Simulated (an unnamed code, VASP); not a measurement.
# Cross-check of SnSe2 between VASP and the unnamed code, part 3 of 3

Aim: how closely do two programs agree when they are given the same cell, functional and k mesh? The cell is taken from a series of runs on this material, whose earlier steps may have relaxed, scaled, displaced or heated it; both programs get it as it stands.

VASP 6.6.1 and the unnamed code.

So far: Set-up; the unnamed code: zone-centre phonons, PBE, pair 1; VASP: zone-centre phonons, PBE, pair 1; Side by side.

## Step 5: VASP: zone-centre phonons, PBE, pair 2

Level of this step: PBE; plane waves and PAW (Sn_d, Se) (VASP).

Second derivatives magnify differences that forces hide, and they need a tight electronic threshold.

The input, INCAR:

```
SYSTEM = SnSe2
PREC = Accurate
ENCUT = 500
EDIFF = 1E-08
NELM = 120
ISMEAR = 0
SIGMA = 0.1
LREAL = .FALSE.
ALGO = Normal
GGA = PE
NBANDS = 19
LORBIT = 11
LWAVE = .FALSE.
LCHARG = .FALSE.
ISIF = 2
IBRION = 8
LASPH = .TRUE.
GGA_COMPAT = .FALSE.
NELMDL = -8
KPAR = 2
```

The input, POSCAR:

```
SnSe2
1.0
    3.9459626867      0.0000000000      0.0000000000
   -1.9729813434      3.2858691626      0.0000000000
    0.0000000000      0.0000000000     30.4600000000
Sn Se
1 2
Direct
    0.3325691633      0.6651383267      0.3282994091
    0.6670487517      0.3340975034      0.3847532946
    0.6670487517      0.3340975034      0.2718455236
```

The input, KPOINTS:

```
Automatic mesh
0
Gamma
12 12 1
0 0 0
```

The projector-augmented-wave data sets are Sn_d and Se (PBE family, release 64).

On the command line:

```console
> mpirun -np 2 vasp_std
```

Numbers of over 12 decimals in the logs are rounded to 6 here.

What it wrote:

```text
[... set-up lines as in an earlier step ...]
 entering main loop
       N       E                     dE             d eps       ncg     rms          rms(c)
DAV:   1     0.171563188081E+03    0.17156E+03   -0.10160E+04  1978   0.983E+02
DAV:   2     0.951149005551E+01   -0.16205E+03   -0.15866E+03  2242   0.212E+02
DAV:   3    -0.108392178777E+02   -0.20351E+02   -0.20118E+02  2059   0.850E+01
DAV:   4    -0.114048767300E+02   -0.56566E+00   -0.56451E+00  2138   0.174E+01
[...]
DAV:  25    -0.110382256183E+02   -0.78658E-07    0.10982E-09  1560   0.925E-05    0.325E-05
DAV:  26    -0.110382256335E+02   -0.15157E-07    0.18138E-09  1450   0.549E-05    0.135E-05
DAV:  27    -0.110382256365E+02   -0.29954E-08    0.18743E-09  1104   0.239E-05
   1 F= -.11038226E+02 E0= -.11036700E+02  d E =-.305200E-02
 Linear response reoptimize wavefunctions to high precision
DAV:   1    -0.110382256385E+02   -0.20145E-08    0.18746E-09  1343   0.149E-05
DAV:   2    -0.110382256385E+02   -0.32742E-10    0.18738E-09  1105   0.727E-06
[...]
RMM:  13    -0.789997681003E-01   -0.15410E-07    0.59295E-08  3469   0.145E-05    0.197E-06
RMM:  14    -0.789997571056E-01    0.10995E-07    0.16469E-08  3184   0.193E-05    0.101E-06
RMM:  15    -0.789997503303E-01    0.67753E-08    0.18769E-09  3272   0.609E-06    0.494E-07
 first order change of Fermi-energy   0.39649E-01
 force on displaced ion       2 direction 2 :  -0.000   0.138  -0.146
 Linear response progress:
  Degree of freedom:   6/  6
       N       E                     dE             d eps       ncg     rms          rms(c)
RMM:   1    -0.115375835492E+00   -0.11538E+00    0.57784E-02  3582   0.140E+00
RMM:   2    -0.113003482997E+00    0.23724E-02   -0.32114E-03  2981   0.271E-01    0.912E-02
RMM:   3    -0.112812711261E+00    0.19077E-03   -0.31689E-04  3177   0.904E-02    0.469E-02
RMM:   4    -0.112750296787E+00    0.62414E-04   -0.80066E-05  3172   0.416E-02    0.282E-02
[...]
RMM:  12    -0.112765476107E+00   -0.32500E-06   -0.26576E-07  3181   0.236E-04    0.355E-05
RMM:  13    -0.112765650119E+00   -0.17401E-06   -0.10701E-07  3410   0.190E-04    0.229E-05
RMM:  14    -0.112765646715E+00    0.34040E-08   -0.20296E-08  3146   0.122E-04    0.105E-05
 first order change of Fermi-energy   0.37599E+00
 force on displaced ion       2 direction 3 :   0.000  -0.152  -8.755
 Linear response finished
```

From OUTCAR (step 5):

```text
  Total       -1.9723557     -0.6178936      0.0343995      0.0000000      0.0000000      0.0000000
  in kB       -8.0013390     -2.5066350      0.1395499      0.0000000      0.0000000      0.0000000
  external PRESSURE =      -3.4561414 kB  Pullay stress =       0.0000000 kB

 POSITION                                       TOTAL-FORCE (eV/Angst)
 -----------------------------------------------------------------------------------
     -0.00000      2.18556     10.00000         0.000000     -0.001200      0.000000
      1.97298      1.09780     11.71959        -0.000000      0.000600      0.013727
      1.97298      1.09780      8.28041        -0.000000      0.000600     -0.013727
 -----------------------------------------------------------------------------------
    total drift:                                0.000040      0.000628      0.000080

[... 2 further parts left out ...]
```

## Step 6: unnamed code: zone-centre phonons, PBE, pair 2

The same cell, functional, mesh and smearing now go to the unnamed code, which takes its cutoff from its data sets.

The cell is taken from a series of runs on this material, whose earlier steps may have relaxed, scaled, displaced or heated it; both programs get it as it stands.

The input, input.yaml:

```yaml
crystal:
  lattice:
    - [3.9459626867, 0.0, 0.0]
    - [-1.9729813434, 3.2858691626, 0.0]
    - [0.0, 0.0, 30.46]
  atoms:
    - { symbol: Sn, position: [0.3325691633, 0.6651383267, 0.3282994091] }
    - { symbol: Se, position: [0.6670487516, 0.3340975034, 0.3847532946] }
    - { symbol: Se, position: [0.6670487516, 0.3340975034, 0.2718455236] }
  periodic: [true, true, false]
kpoints:
  mp_grid: { grid: [12, 12, 1] }
hamiltonian:
  xc: pbe
  pseudopotentials: { kind: paw, paw: { folder: soft_1 } }
scf:
  occupations: { method: gaussian, width: 0.1 }
output:
  eigenvalues: true
phonons:
  method: dfpt
```

On the command line:

```console
> dft run input.yaml --threads 4 --pin off --max-ram 16384MiB --backend cpu --events-out ev --progress --plain --runs-dir out
```

What it wrote:

```text
[...]
Crystal: 3 atoms, lattice volume = 394.942 Å³
Basis set: ecut = 420 eV, 7789 PW (Γ), exchange–correlation on 54×54×432 points (8 copies of the dense FFT grid, shifted against one another)
Bands: 28, of which v1, the nominal top of the filled ones, is band 23 counted from 1 (22 counted from 0)
Symmetry: 4 space group operations
[...]
k-point 42: bands = [... 19 lower, -9.0822, -9.0244, -7.3940, -6.1388, -4.7838, -2.7967, -0.7739, -0.2827, ... 1 higher]
  ° read free of the cell's end (the report's vacuum.weakly_bound_levels)
[...]
ASR residual: 1.257e-4 → 0.000e0 eV/Å²; symmetrization residual: 2.665e-5 eV/Å²
[...]
ASR residual per site (eV/Å²): 1.26e-4 2.80e-5 7.12e-5
  Γ frequencies (cm⁻¹): -94.74 -88.50 0.00 0.00 0.00 117.31 126.62 199.33 218.18
[...]
[key lines of the parts left out:]
SCF converged after 11 iterations
Free energy (F): -16962.655841 eV
Fermi energy:    -5.761475 eV
```

Wall time 2.6 min (4 threads of Arm Neoverse V1, shared host); peak memory 1.9 GiB.

## Step 7: Side by side

What differs besides the data sets and the points named for the pairs above, as far as they apply: the data sets hold 46 valence electrons in the unnamed code (on its PAW soft_1 files) and 26 in VASP. Total energies have different zeros and are not compared.

The two programs side by side:

| quantity | unnamed code | VASP | difference |
| --- | --- | --- | --- |
| optical mode 1 (imaginary, printed as negative) (cm⁻¹) | -94.7 | -95.1 | +0.4 |
| optical mode 2 (imaginary, printed as negative) (cm⁻¹) | -88.5 | -88.7 | +0.2 |
| optical mode 3 (cm⁻¹) | 117.3 | 117.9 | -0.54 % |
| optical mode 4 (cm⁻¹) | 126.6 | 127.0 | -0.29 % |
| optical mode 5 (cm⁻¹) | 199.3 | 199.6 | -0.16 % |
| optical mode 6 (cm⁻¹) | 218.2 | 218.6 | -0.19 % |

Modes are paired by rising frequency, not by their patterns, so a pair may set unlike modes beside each other; they are those without the splitting of longitudinal modes. Where the cell holds vacuum, a pressure given here is an average over it and none of the material.

## Step 8: What came out

```
r.m.s. difference of the optical zone-centre modes, each program's sorted by frequency (zone-centre phonons, PBE, pair 1) : 0.24 cm⁻¹
r.m.s. difference of the optical zone-centre modes, each program's sorted by frequency (zone-centre phonons, PBE, pair 2) : 0.41 cm⁻¹
difference in optical mode 3 (zone-centre phonons, PBE, pair 2)                                                           : -0.5 %
```

In words: The r.m.s. difference of the optical zone-centre modes, each program's sorted by frequency is 0.24 cm⁻¹ (zone-centre phonons, PBE, pair 1). The data sets hold unlike numbers of valence electrons (46 in the unnamed code and 26 in VASP), so part of the differences may come from the potentials. Among the rows given in per cent, the largest difference of the zone-centre phonons, PBE, pair 2 pair is in optical mode 3, -0.5 %. Such differences can come from data sets, numerical settings and the points named under the comparisons, not from the functional's error against experiment.

[Lines on the potential files, build, host, timing and source positions are cut from VASP's logs without a mark.]

[Logs are printed without paths, hosts, clocks, repeated set-up lines and the standing remarks that a program may print on its own settings, such as how far it seeks lower states.]

[Hosts, paths, dates, database ids (printed as entryN), source tags and the programs' standing remarks are cut or masked in the printed files.]

[VASP runs that did not converge can be left out without a line of their own.]
